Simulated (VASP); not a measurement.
# ZrTiGe2 with RPBE + D3: from relaxation to properties, part 3 of 5

Aim: relax ZrTiGe2, then compute properties on the relaxed cell. The cell is invented: it takes the structure of a Materials Project entry for ZrTiC2 (space group 166 there), with some of its atoms replaced by other elements, volume scaled by an estimate. It may not be a known or stable phase.

VASP 6.6.1, plane waves and PAW; the level of theory is named at each step.

Still holding for the runs below: The k-mesh is coarse for a metal.

So far. Step 2 (Rough relaxation of the start cell): It ends with a largest force of 0.016 eV/Å and a pressure of -0.15 GPa. Step 3 (Relaxing cell and atoms (RPBE + D3)): It ends with a largest force of 0.009 eV/Å and a pressure of -0.07 GPa. The relaxed cell has a = 3.838, c = 17.714 Å (conventional setting).

## (4) Single point with fields (RPBE + D3)

Level of this step: RPBE with D3; plane waves and PAW (Zr_sv, Ge_d, Ti_sv); invented cell (VASP).

The relaxed cell gets a fresh self-consistent run, on a basis set for its own volume, to fix the density and to check the remaining stress.

Input file INCAR:

```
SYSTEM = ZrTiGe2
PREC = Accurate
ENCUT = 410
EDIFF = 1E-06
NELM = 100
ISMEAR = -1
SIGMA = 0.05
LREAL = .FALSE.
ALGO = Normal
GGA = RP
IVDW = 11
NBANDS = 32
LORBIT = 11
LWAVE = .FALSE.
LCHARG = .TRUE.
ISIF = 2
LELF = .TRUE.
LVHAR = .TRUE.
```

Input file POSCAR:

```
ZrTiGe2
1.0
    1.9187872155      1.1078125613      5.9046388265
   -1.9187872155      1.1078125613      5.9046388265
    0.0000000000     -2.2156240278      5.9046388233
Zr Ge Ti
1 2 1
Direct
    0.0000000000      0.0000000000      0.0000000000
    0.2439297209      0.2439297209      0.2439297209
    0.7560702791      0.7560702791      0.7560702791
    0.5000000000      0.5000000000      0.5000000000
```

Input file KPOINTS:

```
Automatic mesh
0
Gamma
6 6 6
0 0 0
```

PAW data sets: Zr_sv, Ge_d and Ti_sv (PBE family, release 64).

Launch:

```sh
$ mpirun -np 2 vasp_std
```

Output:

```text
[banner, memory and clock lines left out]
running    2 mpi-ranks, on    1 nodes
 distrk:  each k-point on    2 cores,    1 groups
 distr:  one band on    1 cores,    2 groups

 POSCAR found type information on POSCAR ZrGeTi
 POSCAR found :  3 types and       4 ions
 [... a notice as in an earlier step ...]

 LDA part: xc-table for (Slater+PW92), standard interpolation
 POSCAR, INCAR and KPOINTS ok, starting setup
 FFT: planning ... GRIDC
 FFT: planning ... GRID_SOFT
 FFT: planning ... GRID
 WAVECAR not read
 entering main loop
       N       E                     dE             d eps       ncg     rms          rms(c)
DAV:   1     0.545195750678E+03    0.54520E+03   -0.23212E+04  2400   0.334E+03
DAV:   2     0.602267847366E+02   -0.48497E+03   -0.47438E+03  2064   0.785E+02
DAV:   3    -0.228970130770E+02   -0.83124E+02   -0.82293E+02  2848   0.209E+02
DAV:   4    -0.292324481777E+02   -0.63354E+01   -0.63043E+01  2872   0.576E+01
DAV:   5    -0.295193040738E+02   -0.28686E+00   -0.28681E+00  2880   0.106E+01    0.174E+01
DAV:   6    -0.271610859607E+02    0.23582E+01   -0.32065E+01  3000   0.453E+01    0.958E+00
DAV:   7    -0.266489724700E+02    0.51211E+00   -0.23640E+01  2744   0.233E+01    0.585E+00
DAV:   8    -0.261847356663E+02    0.46424E+00   -0.21814E+00  2480   0.790E+00    0.256E+00
DAV:   9    -0.261453363926E+02    0.39399E-01   -0.71064E-01  3032   0.367E+00    0.102E+00
DAV:  10    -0.261443886380E+02    0.94775E-03   -0.54431E-02  2728   0.158E+00    0.253E-01
DAV:  11    -0.261444209866E+02   -0.32349E-04   -0.32563E-03  2776   0.364E-01    0.125E-01
DAV:  12    -0.261443847252E+02    0.36261E-04   -0.82177E-04  2696   0.176E-01    0.161E-02
DAV:  13    -0.261443773069E+02    0.74183E-05   -0.39370E-05  2736   0.506E-02    0.951E-03
DAV:  14    -0.261443768926E+02    0.41435E-06   -0.19823E-06  1968   0.131E-02
   1 F= -.28179611E+02 E0= -.28176123E+02  d E =-.697532E-02
```

Run time: 42 s. Hardware: 2 MPI ranks of Intel Xeon 6975P-C (Granite Rapids), shared host; peak memory 0.41 GiB.

Parts of OUTCAR (step 4):

```text
  LATTYP: Found a trigonal (rhomboedric) cell.
 ALAT       =     6.3066435384
 COS(alpha) =     0.8148656274

The static configuration has the point symmetry D_3d.

 Found     32 irreducible k-points:

   ENCUT  =  410.0 eV  30.13 Ry    5.49 a.u.  10.41 10.41 10.41*2*pi/ulx,y,z

   NELECT =      52.0000    total number of electrons

 E-fermi :   8.0783

 k-point     1 :       0.0000    0.0000    0.0000
  band No.  band energies     occupation
    ...
     21       3.1618      2.00000
     22       5.7892      2.00000
     23       5.7892      2.00000
     24       8.0198      1.52649
     25       8.0198      1.52648
     26       8.4577      0.00101
     27       8.7703      0.00000
     28       8.7703      0.00000
     29      10.0787      0.00000
     30      10.0787      0.00000
    ...

 k-point     2 :       0.1667    0.0000   -0.0000
  band No.  band energies     occupation
    ...
     22       5.6317      2.00000
     23       5.9620      2.00000
     24       7.0825      2.00000
     25       7.5306      1.99997
     26       7.6550      1.99958
     27       8.5102      0.00036
     28       8.8448      0.00000
     29       9.7988      0.00000
     30       9.8378      0.00000
     31      10.5918      0.00000
    ...

 Edisp (eV)   -2.03523

  Total      -0.03025    -0.03025    -0.01207    -0.00000    -0.00000     0.00000
  in kB      -0.64363    -0.64363    -0.25673    -0.00000    -0.00000     0.00000
  external pressure =       -0.51 kB  Pullay stress =        0.00 kB

  energy-cutoff  :      410.00
  volume of cell :       75.31
      direct lattice vectors                 reciprocal lattice vectors
     1.918787216  1.107812561  5.904638827     0.260581265  0.150446680  0.056452780
    -1.918787216  1.107812561  5.904638827    -0.260581265  0.150446680  0.056452780
     0.000000000 -2.215624028  5.904638823     0.000000000 -0.300893359  0.056452808

 POSITION                                       TOTAL-FORCE (eV/Angst)
 -----------------------------------------------------------------------------------
      0.00000      0.00000      0.00000         0.000000      0.000000      0.000000
      0.00000      0.00000      4.32095         0.000000      0.000000      0.010463
      0.00000      0.00000     13.39297         0.000000     -0.000000     -0.010463
      0.00000      0.00000      8.85696        -0.000000      0.000000     -0.000000
 -----------------------------------------------------------------------------------
    total drift:                               -0.000000     -0.000000      0.000000

  FREE ENERGIE OF THE ION-ELECTRON SYSTEM (eV)
  ---------------------------------------------------
  free  energy   TOTEN  =       -28.1796110396 eV

  energy  without entropy=      -28.1726357211  energy(sigma->0) =      -28.17612338

 total charge
# of ion       s       p       d       tot
------------------------------------------
    1        2.147   5.980   1.666   9.793
    2        1.161   1.373  10.006  12.540
    3        1.161   1.373  10.006  12.540
    4        2.156   6.111   1.943  10.210
--------------------------------------------------
tot          6.625  14.837  23.622  45.084

[... 3 parts as in an earlier step ...]

[... 7 further parts left out ...]
```

This step gave:

```yaml
scf_cycles: 14
pressure: -0.05147 GPa
```

Valence electrons inside each PAW sphere by angular momentum. Sphere charges, by row:

```
atom  s (e)  p (e)  d (e)  tot (e)
 Zr1  2.147   5.98  1.666    9.793
 Ge2  1.161  1.373  10.01    12.54
 Ge3  1.161  1.373  10.01    12.54
 Ti4  2.156  6.111  1.943    10.21
```

ELF in the ac plane of the conventional cell at fractional y = 0.000, with atoms of Zr and Ge and Ti within 0.2 Å of it. It is the smooth field of the valence electrons, not physical close to the nuclei.

Values, 24 rows by 14 columns, each cell a mean:
```
0.72 0.72 0.63 0.35 0.19 0.27 0.41 0.45 0.36 0.22 0.22 0.49 0.69 0.73
0.20 0.20 0.21 0.30 0.46 0.56 0.58 0.58 0.58 0.53 0.39 0.25 0.20 0.20
0.14 0.18 0.28 0.42 0.52 0.55 0.55 0.54 0.55 0.55 0.49 0.36 0.24 0.16
0.29 0.30 0.29 0.26 0.23 0.21 0.21 0.22 0.21 0.21 0.24 0.28 0.29 0.30
0.44 0.47 0.50 0.49 0.37 0.20 0.10 0.08 0.13 0.26 0.43 0.50 0.49 0.46
0.20 0.23 0.41 0.53 0.57 0.50 0.33 0.27 0.39 0.55 0.56 0.50 0.33 0.19
0.33 0.38 0.48 0.54 0.51 0.36 0.22 0.18 0.27 0.43 0.53 0.52 0.44 0.34
0.51 0.50 0.46 0.34 0.20 0.13 0.12 0.12 0.12 0.15 0.25 0.40 0.49 0.51
0.26 0.26 0.24 0.21 0.20 0.21 0.24 0.25 0.23 0.20 0.20 0.22 0.25 0.26
0.17 0.22 0.31 0.44 0.51 0.52 0.51 0.51 0.52 0.53 0.49 0.39 0.27 0.19
0.16 0.16 0.20 0.32 0.49 0.57 0.57 0.56 0.57 0.55 0.42 0.25 0.18 0.16
0.80 0.69 0.44 0.19 0.16 0.30 0.42 0.44 0.38 0.24 0.14 0.28 0.55 0.76
0.66 0.57 0.37 0.19 0.22 0.37 0.47 0.49 0.44 0.31 0.18 0.25 0.45 0.62
0.11 0.13 0.22 0.38 0.54 0.58 0.57 0.56 0.58 0.58 0.49 0.30 0.18 0.12
0.19 0.23 0.30 0.39 0.45 0.46 0.46 0.46 0.46 0.46 0.43 0.35 0.27 0.21
0.32 0.30 0.26 0.19 0.16 0.17 0.20 0.21 0.19 0.16 0.17 0.22 0.28 0.31
0.52 0.53 0.51 0.41 0.26 0.15 0.11 0.11 0.12 0.19 0.32 0.46 0.52 0.52
0.27 0.31 0.45 0.53 0.55 0.44 0.28 0.23 0.33 0.50 0.55 0.51 0.39 0.27
0.23 0.28 0.44 0.53 0.56 0.45 0.28 0.23 0.34 0.52 0.56 0.51 0.38 0.24
0.45 0.47 0.47 0.43 0.29 0.15 0.08 0.07 0.10 0.19 0.36 0.46 0.47 0.46
0.24 0.24 0.26 0.27 0.28 0.29 0.30 0.30 0.29 0.29 0.28 0.27 0.25 0.24
0.12 0.17 0.28 0.44 0.56 0.58 0.57 0.56 0.58 0.58 0.52 0.37 0.23 0.14
0.33 0.30 0.25 0.26 0.39 0.52 0.57 0.58 0.56 0.48 0.32 0.24 0.27 0.32
0.72 0.76 0.71 0.42 0.17 0.22 0.35 0.40 0.30 0.18 0.23 0.57 0.75 0.75
```
Columns run along a (3.8 Å), rows up along c (17.7 Å), edges of the conventional cell, whose origin can differ from the input's. Atoms in or near the plane, at fractional coordinates: Zr at (0.00, 0.00), Ge at (0.00, 0.24), Ge at (0.00, 0.76), Ti at (0.00, 0.50).

Valence density in the ac plane of the conventional cell at fractional y = 0.000, with atoms of Zr and Ge and Ti within 0.2 Å of it. It is the smooth field of the valence electrons, not physical close to the nuclei.

Ten steps, logarithmic in the rise over the least value, from '_' (0 e/Å³) to '@' (14 e/Å³), each cell a mean:
```
##**++--....____....::==**##
::::......................::
________....::::::....______
__________..........________
==--::......______....::--==
@@@@**--::..______..::==##@@
%%##++::....______..::--**##
............................
________....::::....________
________....::::::....______
--::....................::::
@@%%**--..............==##%%
%%##++::..............--**##
............::::............
________....::::......______
________....::::....________
::::......................::
@@%%**--....______..::==##%%
@@%%**--....______..::==##@@
::::....................::::
________............________
________....::::::....______
----::..................::--
####**--....______..::==**##
```
Columns run along a (3.8 Å), rows up along c (17.7 Å), edges of the conventional cell, whose origin can differ from the input's. Atoms in or near the plane, at fractional coordinates: Zr at (0.00, 0.00), Ge at (0.00, 0.24), Ge at (0.00, 0.76), Ti at (0.00, 0.50).

Electrostatic potential energy in the ac plane of the conventional cell at fractional y = 0.000, with atoms of Zr and Ge and Ti within 0.2 Å of it. With pseudopotentials it is smooth inside the atoms' cores, unlike the true potential.

Values in eV, 24 rows by 14 columns, each cell a mean:
```
-54 -51 -40 -19  -5  -1   1   1   0  -2  -9 -28 -46 -53
-11  -8  -4  -2  -1  -1  -1  -1  -1  -1  -1  -3  -6 -10
  3   3   2   2   0  -2  -3  -3  -2  -1   1   2   2   3
  2   2   2   1  -1  -3  -4  -4  -3  -2   0   2   2   2
-17 -14  -7  -2  -1  -2  -2  -3  -2  -1  -1  -4 -10 -16
-55 -51 -36 -15  -2   0   1   1   1   0  -5 -25 -43 -54
-41 -35 -23  -8  -2  -1   0   0   0  -1  -3 -14 -28 -38
 -1  -1   0  -1  -2  -4  -6  -7  -5  -3  -1   0   0  -1
  3   3   2   1  -2  -3  -5  -6  -4  -3  -1   1   3   3
  2   2   2   2   0  -2  -3  -3  -2  -1   1   2   2   2
-14 -11  -5  -2  -1  -1  -1  -1  -1  -1  -1  -3  -7 -12
-55 -52 -38 -15  -3   0   1   1   1  -1  -6 -25 -45 -54
-50 -45 -31 -11  -3   0   1   1   0  -1  -5 -19 -37 -48
 -6  -4  -2   0   0  -1  -2  -2  -1  -1   0  -1  -3  -5
  3   3   3   2   0  -2  -3  -3  -3  -1   1   2   3   3
  3   3   2   0  -2  -4  -6  -7  -5  -3  -1   1   2   3
 -6  -5  -2  -1  -2  -3  -5  -5  -4  -3  -1  -1  -3  -5
-49 -44 -30 -11  -2   0   0   0   0   0  -4 -19 -36 -47
-51 -46 -32 -12  -2   0   1   1   0   0  -4 -21 -38 -49
 -8  -6  -3  -1  -1  -2  -3  -3  -3  -2  -1  -1  -4  -7
  3   3   2   1   0  -2  -4  -4  -3  -2   0   2   3   3
  2   2   2   1   0  -1  -2  -3  -2  -1   1   2   2   2
-21 -17 -10  -4  -1  -1   0   0  -1  -1  -2  -6 -13 -19
-57 -55 -47 -24  -6  -1   1   2   0  -2 -12 -35 -52 -56
```
Columns run along a (3.8 Å; values clipped at the 3rd and 97th percentile), rows up along c (17.7 Å), edges of the conventional cell, whose origin can differ from the input's. Atoms in or near the plane, at fractional coordinates: Zr at (0.00, 0.00), Ge at (0.00, 0.24), Ge at (0.00, 0.76), Ti at (0.00, 0.50).

In this run the pressure is -0.05 GPa, small enough to go on.

## (5) Bands along the symmetry lines (RPBE + D3)

The mesh alone shows little of the dispersion and can miss band extrema, so KPOINTS_OPT adds a path through the symmetry points after the self-consistent cycle.

Input file INCAR:

```
SYSTEM = ZrTiGe2
PREC = Accurate
ENCUT = 410
EDIFF = 1E-06
NELM = 100
ISMEAR = -1
SIGMA = 0.05
LREAL = .FALSE.
ALGO = Normal
GGA = RP
IVDW = 11
NBANDS = 40
LORBIT = 11
LWAVE = .FALSE.
LCHARG = .FALSE.
KPAR = 2
```

POSCAR is that of step 4.

KPOINTS is that of step 4.

Input file KPOINTS_OPT:

```
Line mode
16
Line-mode
Reciprocal
  0.00000000   0.00000000   0.00000000 GAMMA
  0.50000000   0.00000000   0.00000000 L

  0.50000000   0.00000000   0.00000000 L
  0.50000000   0.19013349  -0.19013349 B1

  0.80986651   0.50000000   0.19013349 B
  0.50000000   0.50000000   0.50000000 Z

  0.50000000   0.50000000   0.50000000 Z
  0.00000000   0.00000000   0.00000000 GAMMA

  0.00000000   0.00000000   0.00000000 GAMMA
  0.34506675   0.00000000  -0.34506675 X

  0.65493325   0.34506675   0.00000000 Q
  0.50000000   0.50000000   0.00000000 F

  0.50000000   0.50000000   0.00000000 F
  0.65493325   0.65493325   0.19013349 P1

  0.65493325   0.65493325   0.19013349 P1
  0.50000000   0.50000000   0.50000000 Z

  0.50000000   0.00000000   0.00000000 L
  0.80986651   0.34506675   0.34506675 P
```

Launch:

```sh
$ mpirun -np 2 vasp_std
```

Output:

```text
[... set-up lines as in an earlier step ...]
 entering main loop
       N       E                     dE             d eps       ncg     rms          rms(c)
DAV:   1     0.544921851126E+03    0.54492E+03   -0.21480E+04  3368   0.265E+03
DAV:   2     0.611326339539E+02   -0.48379E+03   -0.45943E+03  2616   0.707E+02
DAV:   3    -0.231600966601E+02   -0.84293E+02   -0.82631E+02  3376   0.175E+02
DAV:   4    -0.292793450212E+02   -0.61192E+01   -0.60417E+01  3568   0.480E+01
DAV:   5    -0.295197835984E+02   -0.24044E+00   -0.24041E+00  3392   0.878E+00    0.174E+01
DAV:   6    -0.271998842807E+02    0.23199E+01   -0.12869E+01  2968   0.362E+01    0.977E+00
DAV:   7    -0.267297613670E+02    0.47012E+00   -0.18022E+01  2920   0.194E+01    0.623E+00
DAV:   8    -0.261617369610E+02    0.56802E+00   -0.12218E+00  3000   0.632E+00    0.228E+00
DAV:   9    -0.261454991835E+02    0.16238E-01   -0.25586E-01  3400   0.254E+00    0.935E-01
DAV:  10    -0.261440945228E+02    0.14047E-02   -0.44148E-02  3200   0.133E+00    0.190E-01
DAV:  11    -0.261445199822E+02   -0.42546E-03   -0.18698E-03  3520   0.299E-01    0.125E-01
DAV:  12    -0.261443772772E+02    0.14270E-03   -0.49652E-04  3072   0.139E-01    0.247E-02
DAV:  13    -0.261443771251E+02    0.15212E-06   -0.34908E-05  3208   0.326E-02    0.730E-03
DAV:  14    -0.261443764306E+02    0.69451E-06   -0.23844E-06  2424   0.141E-02
   1 F= -.28179611E+02 E0= -.28176123E+02  d E =-.697452E-02
 Start KPOINTS_OPT (optional k-point list driver)
k-point batch [1-32\144]
       N       E                     dE             ncg
DAV:   1    -0.414060750618E+04   -0.41580E+05     3392
DAV:   2    -0.195045963171E+05   -0.15364E+05     2568
DAV:   3    -0.221171571999E+05   -0.26126E+04     3368
DAV:   4    -0.223063894608E+05   -0.18923E+03     3664
DAV:   5    -0.223142086078E+05   -0.78191E+01     3360
DAV:   6    -0.223143190613E+05   -0.11045E+00     3512
DAV:   7    -0.223143236766E+05   -0.46153E-02     3432
DAV:   8    -0.223143237319E+05   -0.55358E-04     3504
DAV:   9    -0.223143237330E+05   -0.11012E-05     1936
DAV:  10    -0.223143237332E+05   -0.20631E-06     2024
[...]
k-point batch [129-144\144]
       N       E                     dE             ncg
DAV:   1     0.133053310762E+05   -0.25962E+05     1696
DAV:   2     0.555395767098E+04   -0.77514E+04     1288
DAV:   3     0.424206340717E+04   -0.13119E+04     1728
DAV:   4     0.415138253370E+04   -0.90681E+02     1752
DAV:   5     0.414740971656E+04   -0.39728E+01     1696
DAV:   6     0.414735028521E+04   -0.59431E-01     1696
DAV:   7     0.414734768384E+04   -0.26014E-02     1792
DAV:   8     0.414734765881E+04   -0.25024E-04     1688
DAV:   9     0.414734765824E+04   -0.57627E-06      976
```

It took 3 min on 2 MPI ranks; peak memory 0.66 GiB.

From OUTCAR (step 5):

```text
   k-points           NKPTS =     32   k-points in BZ     NKDIM =     32   number of bands    NBANDS=     40

   NELECT =      52.0000    total number of electrons

 E-fermi :   8.0782

 k-point     1 :       0.0000    0.0000    0.0000
  band No.  band energies     occupation
    ...
     21       3.1618      2.00000
     22       5.7891      2.00000
     23       5.7891      2.00000
     24       8.0196      1.52696
     25       8.0196      1.52695
     26       8.4575      0.00101
     27       8.7701      0.00000
     28       8.7701      0.00000
     29      10.0786      0.00000
     30      10.0786      0.00000
    ...

 Edisp (eV)   -2.03523

  Total      -0.01598    -0.01598     0.00239     0.00000     0.00000     0.00000
  in kB      -0.34001    -0.34001     0.05074     0.00000     0.00000     0.00000
  external pressure =       -0.21 kB  Pullay stress =        0.00 kB

 POSITION                                       TOTAL-FORCE (eV/Angst)
 -----------------------------------------------------------------------------------
      0.00000      0.00000      0.00000         0.000000      0.000000      0.000000
      0.00000      0.00000      4.32095         0.000000      0.000000      0.009753
      0.00000      0.00000     13.39297         0.000000     -0.000000     -0.009753
      0.00000      0.00000      8.85696        -0.000000      0.000000     -0.000000
 -----------------------------------------------------------------------------------
    total drift:                               -0.000000     -0.000000      0.000000

  FREE ENERGIE OF THE ION-ELECTRON SYSTEM (eV)
  ---------------------------------------------------
  free  energy   TOTEN  =       -28.1796105776 eV

  energy  without entropy=      -28.1726360614  energy(sigma->0) =      -28.17612332

[... 8 parts as in an earlier step ...]

[... 8 further parts left out ...]
```

Spin-orbit coupling is off here; it would split degenerate levels.

Numbers from this step:

```
bands    : 40
pressure : -0.02098 GPa
```

Electronic bands along the path, in eV, zero at the Fermi level; # counts the bands kept:

```
          point     #5     #6     #7     #8    #9   #10   #11   #12
              Γ  -2.29  -0.06  -0.06   0.38  0.69  0.69  2.00  2.00
0.53 of the way  -2.16  -1.91  -1.20  -0.82  0.53  1.01  1.58  1.76
              L  -2.67  -2.01  -1.63  -1.29  0.92  1.23  1.25  1.50
0.47 of the way  -2.63  -2.53  -1.65  -1.53  1.13  1.29  1.52  1.86
             B1  -2.84  -2.57  -1.36  -1.26  0.70  1.20  1.41  2.11
      jump to B  -2.84  -2.57  -1.36  -1.26  0.70  1.20  1.41  2.11
0.47 of the way  -1.99  -1.69  -1.08  -1.08  0.34  0.63  1.56  1.70
              Z  -1.43  -1.43  -1.24  -1.24  0.57  0.57  1.12  1.12
0.47 of the way  -2.01  -0.37  -0.37  -0.31  0.28  0.28  1.59  1.59
              Γ  -2.29  -0.06  -0.06   0.38  0.69  0.69  2.00  2.00
0.47 of the way  -2.26  -1.91  -1.49  -1.08  0.64  1.16  1.72  1.76
              X  -2.97  -2.54  -1.54  -1.19  0.70  1.31  1.42  2.09
      jump to Q  -2.97  -2.54  -1.54  -1.19  0.70  1.31  1.42  2.09
0.47 of the way  -2.44  -2.26  -1.58  -0.46  0.11  1.29  1.35  2.19
              F  -2.10  -1.71  -1.53  -0.17  0.55  1.10  1.41  1.65
0.47 of the way  -2.09  -1.73  -1.55  -0.22  0.52  1.11  1.42  1.69
             P1  -2.05  -1.81  -1.60  -0.37  0.46  1.12  1.44  1.84
0.53 of the way  -1.72  -1.57  -1.22  -0.81  0.11  0.70  1.35  1.62
              Z  -1.43  -1.43  -1.24  -1.24  0.57  0.57  1.12  1.12
      jump to L  -2.67  -2.01  -1.63  -1.29  0.92  1.23  1.25  1.50
0.53 of the way  -2.18  -1.90  -1.88  -0.87  0.58  1.21  1.43  1.74
              P  -2.05  -1.81  -1.60  -0.37  0.46  1.12  1.44  1.84
```

Of the projections kept (Zr, Ge, Ti), the largest for each band there; the rest of the weight can lie on other orbitals:

```
point       #5       #6       #7       #8       #9      #10      #11      #12
    Γ  Ge 0.38  Ti 0.61  Ti 0.61  Ti 0.61  Ti 0.54  Ti 0.54  Zr 0.58  Zr 0.58
    L  Zr 0.48  Ti 0.51  Zr 0.48  Ti 0.62  Ti 0.84  Zr 0.75  Ti 0.99  Ti 0.95
   B1  Ge 0.54  Ge 0.49  Ge 0.41  Ti 0.44  Ti 0.81  Ti 0.59  Ti 0.89  Zr 0.66
    B  Ge 0.54  Ge 0.49  Ge 0.41  Ti 0.44  Ti 0.81  Ti 0.59  Ti 0.89  Zr 0.66
    Z  Ti 0.67  Ti 0.67  Zr 0.63  Zr 0.63  Ti 0.96  Ti 0.96  Zr 0.93  Zr 0.93
    Γ  Ge 0.38  Ti 0.61  Ti 0.61  Ti 0.61  Ti 0.54  Ti 0.54  Zr 0.58  Zr 0.58
```

There is no gap at this level.

(Continued in part 4 of 5.)

[Lines on the potential files, build, host, timing and source positions are cut from VASP's logs without a mark.]

[Logs are printed without paths, hosts, clocks, repeated set-up lines and the standing remarks that a program may print on its own settings, such as how far it seeks lower states.]

[Hosts, paths, dates, database ids (printed as entryN), source tags and the programs' standing remarks are cut or masked in the printed files.]

[A measured line is paired with the nearest computed mode of its activity, which favours agreement.]

[In band tables of VASP the shares of atoms and orbitals are scaled to a sum of 1 inside the atoms' spheres.]
